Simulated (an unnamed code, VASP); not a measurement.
**Two plane-wave programs on CoS**

```
Co S
1.0
     3.10980    0.00000    0.00000
     0.00000    3.10980    0.00000
     0.00000    0.00000    3.10980
Co S
1 1
Direct
  0.00000 0.00000 0.00000
  0.50000 0.50000 0.50000
```

Measurements of this composition are mostly on another form, of space group No. 194.

Alike in both runs: task single point; functional LDA; k mesh 6 × 6 × 6; occupations gaussian, width 0.05 eV; collinear spin, ferromagnetic start; Hubbard terms Co d U = 5 eV.

```csv
,VASP,unnamed code
version,VASP 6.6.1,unnamed code
potentials or method,"VASP PAW LDA potentials, release 64 (Co, S)",unnamed-code PAW
plane-wave cutoff (eV),520,420
valence electrons in the cell,15,23
```

|  | VASP | unnamed code | unnamed code less VASP |
| --- | --- | --- | --- |
| gap on the k mesh at the Fermi level (eV) | none | none | - |
| pressure (GPa) | -8.7 | -9.8 | -1.10 |
| largest component of the traceless stress (GPa) | 0.00 | 0.15 | +0.149 |
| net moment per atom (μB) | 1.40 | 1.10 | -0.304 |
| size of the moment on the site where the two differ most (μB) | 2.54 | 2.14 | -0.405 |

The net moments differ so much that the two runs ended in different magnetic states, which moves the other rows too. Site moments also hang on the region over which each program counts them. The programs project onto different local orbitals, so the same U acts differently. A gap of «none» marks a metal or a gap that the smearing closes. The two sets of potentials don't hold the same shells in valence.

Caveats: a cell with one magnetic atom can't hold antiferromagnetic order, which such compounds often take; the magnetic or orbital state may not be the lowest (unnamed code); the PAW data sets come from PBE, with cores solved anew for the run's functional, which leaves a small shift of forces and pressure (unnamed code). The state reached can hang on the start; a lower one may exist.

Cost of the runs:

|  | VASP | unnamed code |
| --- | --- | --- |
| wall time | not given | 35 s |
| run on | 1 core | 2 threads |
| processor | Intel Xeon 6975P-C (Granite Rapids) | Arm Neoverse V2 |
| launch command | `mpirun -np 1 vasp_std > vasp.out` | `dft run input.yaml --threads 2 --pin off --max-ram 5632MiB --backend cpu --events-out ev --progress --plain --runs-dir out` |

Each run was timed once on a host shared with other jobs, which can slow it. A time includes anything else that the run computed. The unnamed code was a development build. These times show the scale of the cost.
